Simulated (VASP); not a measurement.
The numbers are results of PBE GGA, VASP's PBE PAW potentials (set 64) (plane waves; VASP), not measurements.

Input for VASP

KPOINTS:
```
kpoints
0
Gamma
12 12 3
0 0 0
```

### INCAR
```
SYSTEM = VS2
SIGMA = 0.05   ! width (eV)
LASPH = .TRUE.   ! aspherical one-centre terms
LREAL = .FALSE.
NELM = 100
LMAXMIX = 4   ! l cut-off of mixed one-centre charges
GGA = PE   ! PBE
ISIF = 2   ! forces and stress, cell fixed
ISPIN = 2   ! spin-polarised
EDIFF = 1E-6
ISMEAR = 0
ALGO = Normal
PREC = Accurate
LWAVE = .FALSE.
LCHARG = .FALSE.
ENCUT = 400   ! plane-wave cut-off (eV)
LORBIT = 11
```

### POSCAR
```
VS2
1.0
  3.1814253552   0.0000000000   0.0000000000
 -1.5907126776   2.7551949190   0.0000000000
  0.0000000000   0.0000000000  13.0787999524
V S
2 4
Cartesian
  0.0000000000   0.0000000000   0.0000000000
  0.0000000000   0.0000000000   6.5393999762
  1.5907142683   0.9183973879   5.0715220460
  1.5907142683   0.9183973879  11.6109220222
 -0.0000015907   1.8367975311   1.4678779302
 -0.0000015907   1.8367975311   8.0072779064
```

POTCAR, in this order: V_sv S (PBE.64 set). Program: vasp_std. The INCAR also sets starting moments: 0.5 and -0.5 μB on the two V atoms (antiparallel from layer to layer), 0 on S.

What VASP printed:

OUTCAR:
```
 ion  position               nearest neighbor table
   1  0.000  0.000  0.000-   4 2.35   5 2.35   5 2.35   4 2.35   4 2.35   5 2.35
   2  0.000  0.000  0.500-   3 2.35   6 2.35   6 2.35   3 2.35   3 2.35   6 2.35
   3  0.667  0.333  0.388-   2 2.35   2 2.35   2 2.35
   4  0.667  0.333  0.888-   1 2.35   1 2.35   1 2.35
   5  0.333  0.667  0.112-   1 2.35   1 2.35   1 2.35
   6  0.333  0.667  0.612-   2 2.35   2 2.35   2 2.35
  LATTYP: Found a hexagonal cell.
 ALAT       =     3.1814253552
 C/A-ratio  =     4.1109875267
 Subroutine PRICEL returns following result:
  LATTYP: Found a hexagonal cell.
 ALAT       =     3.1814253552
 C/A-ratio  =     2.0554937634
 Subroutine GETGRP returns: Found 12 space group operations
The static configuration has the point symmetry D_3d.
The dynamic configuration has the point symmetry D_3d.
The overall configuration has the point symmetry D_3d.
 Subroutine INISYM returns: Found 12 space group operations
 Subroutine IBZKPT returns following result:
 Found     50 irreducible k-points:

 Following reciprocal coordinates:
            Coordinates               Weight
  0.000000  0.000000  0.000000      1.000000
  0.083333  0.000000  0.000000      6.000000
  0.166667 -0.000000  0.000000      6.000000
  0.250000 -0.000000  0.000000      6.000000
  0.333333  0.000000  0.000000      6.000000
  0.416667  0.000000  0.000000      6.000000
  0.500000 -0.000000  0.000000      3.000000
  0.083333  0.083333  0.000000      6.000000
  0.166667  0.083333  0.000000     12.000000
  0.250000  0.083333  0.000000     12.000000
  0.333333  0.083333  0.000000     12.000000
  0.416667  0.083333  0.000000     12.000000
  0.166667  0.166667  0.000000      6.000000
  0.250000  0.166667  0.000000     12.000000
  0.333333  0.166667  0.000000     12.000000
  0.416667  0.166667  0.000000      6.000000
  0.250000  0.250000  0.000000      6.000000
  0.333333  0.250000  0.000000     12.000000
  0.333333  0.333333  0.000000      2.000000
  0.000000  0.000000  0.333333      2.000000
  0.083333  0.000000  0.333333      6.000000
  0.000000  0.083333  0.333333      6.000000
  0.166667 -0.000000  0.333333      6.000000
  0.000000  0.166667  0.333333      6.000000
  0.250000 -0.000000  0.333333      6.000000
  0.000000  0.250000  0.333333      6.000000
  0.333333  0.000000  0.333333      6.000000
  0.000000  0.333333  0.333333      6.000000
  0.416667  0.000000  0.333333      6.000000
  0.000000  0.416667  0.333333      6.000000
  0.500000 -0.000000  0.333333      6.000000
  0.083333  0.083333  0.333333     12.000000
  0.166667  0.083333  0.333333     12.000000
 -0.083333  0.250000  0.333333     12.000000
  0.250000  0.083333  0.333333     12.000000
 -0.083333  0.333333  0.333333     12.000000
  0.333333  0.083333  0.333333     12.000000
 -0.083333  0.416667  0.333333     12.000000
  0.416667  0.083333  0.333333     12.000000
 -0.083333  0.500000  0.333333     12.000000
   k-points           NKPTS =     50   k-points in BZ     NKDIM =     50   number of bands    NBANDS=     30
   number of dos      NEDOS =    301   number of ions     NIONS =      6
   total plane-waves  NPLWV =  51840
   dimension x,y,z NGX =    24 NGY =   24 NGZ =   90
   dimension x,y,z NGXF=    48 NGYF=   48 NGZF=  180
   ions per type =               2   4
   PREC   = accura    normal or accurate (medium, high low for compatibility)
   ISTART =      0    job   : 0-new  1-cont  2-samecut
   ICHARG =      2    charge: 1-file 2-atom 10-const
   ISPIN  =      2    spin polarized calculation?
   LNONCOLLINEAR =      F non collinear calculations
...
```

OSZICAR:
```
       N       E                     dE             d eps       ncg     rms          rms(c)
DAV:   1     0.454886958793E+03    0.45489E+03   -0.22936E+04  6936   0.133E+03
DAV:   2    -0.275971452452E+01   -0.45765E+03   -0.44374E+03  6988   0.402E+02
DAV:   3    -0.456039723868E+02   -0.42844E+02   -0.41521E+02  8204   0.107E+02
DAV:   4    -0.469788332205E+02   -0.13749E+01   -0.13521E+01  7064   0.186E+01
DAV:   5    -0.470170095755E+02   -0.38176E-01   -0.37671E-01  7118   0.313E+00    0.347E+01
DAV:   6    -0.505086092573E+02   -0.34916E+01   -0.13208E+02  7624   0.722E+01    0.376E+01
DAV:   7    -0.433364105293E+02    0.71722E+01   -0.17233E+02  8036   0.895E+01    0.193E+01
DAV:   8    -0.405169451857E+02    0.28195E+01   -0.10575E+01  6928   0.200E+01    0.942E+00
DAV:   9    -0.397016978807E+02    0.81525E+00   -0.33706E+00  7946   0.108E+01    0.269E+00
DAV:  10    -0.396790873128E+02    0.22611E-01   -0.84415E-02  6830   0.190E+00    0.157E+00
DAV:  11    -0.396662434689E+02    0.12844E-01   -0.49248E-02  7378   0.151E+00    0.652E-01
DAV:  12    -0.396658378899E+02    0.40558E-03   -0.24173E-02  7878   0.104E+00    0.382E-01
DAV:  13    -0.396661484229E+02   -0.31053E-03   -0.79348E-04  7248   0.174E-01    0.290E-01
DAV:  14    -0.396655220125E+02    0.62641E-03   -0.16433E-03  7016   0.317E-01    0.990E-02
DAV:  15    -0.396654403487E+02    0.81664E-04   -0.58737E-04  8100   0.169E-01    0.346E-02
DAV:  16    -0.396654536491E+02   -0.13300E-04   -0.76375E-05  8212   0.600E-02    0.420E-02
DAV:  17    -0.396654479369E+02    0.57122E-05   -0.31728E-05  7594   0.395E-02    0.165E-02
DAV:  18    -0.396654506528E+02   -0.27159E-05   -0.25611E-05  7748   0.302E-02    0.100E-02
DAV:  19    -0.396654506425E+02    0.10276E-07   -0.25051E-06  4470   0.961E-03
   1 F= -.39665451E+02 E0= -.39663102E+02  d E =-.469693E-02  mag=     0.0000
```

OUTCAR:
```
------------------------ aborting loop because EDIFF is reached ----------------------------------------
  FORCE on cell =-STRESS in cart. coord.  units (eV):
  Direction    XX          YY          ZZ          XY          YZ          ZX
  --------------------------------------------------------------------------------------
  Total       -0.2706935     -0.2706934     -0.1767871      0.0000000      0.0000000      0.0000000
  in kB       -3.7830877     -3.7830870     -2.4706954      0.0000000      0.0000000      0.0000000
  external PRESSURE =      -3.3456234 kB  Pullay stress =       0.0000000 kB
  volume of cell :      114.64
      direct lattice vectors                 reciprocal lattice vectors
     3.181425355  0.000000000  0.000000000     0.314324521  0.181475364  0.000000000
    -1.590712678  2.755194919  0.000000000     0.000000000  0.362950727  0.000000000
     0.000000000  0.000000000 13.078799952     0.000000000  0.000000000  0.076459614
  FREE ENERGIE OF THE ION-ELECTRON SYSTEM (eV)
  ---------------------------------------------------
  free  energy   TOTEN  =       -39.6654506425 eV

  energy  without entropy=      -39.6607537145  energy(sigma->0) =      -39.66310218

 total charge

# of ion       s       p       d       tot
------------------------------------------
    1        2.256   6.256   3.031  11.544
    2        2.256   6.256   3.031  11.544
    3        1.367   2.329   0.000   3.696
    4        1.367   2.329   0.000   3.696
    5        1.367   2.329   0.000   3.696
    6        1.367   2.329   0.000   3.696
--------------------------------------------------
tot          9.982  21.827   6.062  37.872

 magnetization (x)

# of ion       s       p       d       tot
------------------------------------------
    1        0.003   0.001   0.169   0.173
    2       -0.003  -0.001  -0.169  -0.173
    3        0.000   0.014   0.000   0.014
    4       -0.000  -0.014   0.000  -0.014
    5       -0.000  -0.014   0.000  -0.014
    6        0.000   0.014   0.000   0.014
--------------------------------------------------
tot          0.000   0.000   0.000   0.000
```
(Selected blocks of OUTCAR.)

The run was set up antiferromagnetic between layers; other magnetic orders aren't compared here, so this needn't be the ground state. Without a dispersion term in the relaxation, distances and binding between the weakly bound layers, chains or molecules are unreliable, and so is what depends on them.

The structure comes from a computed database's VS2 entry (P-3m1); how it stands against other phases isn't given here. It was relaxed first.
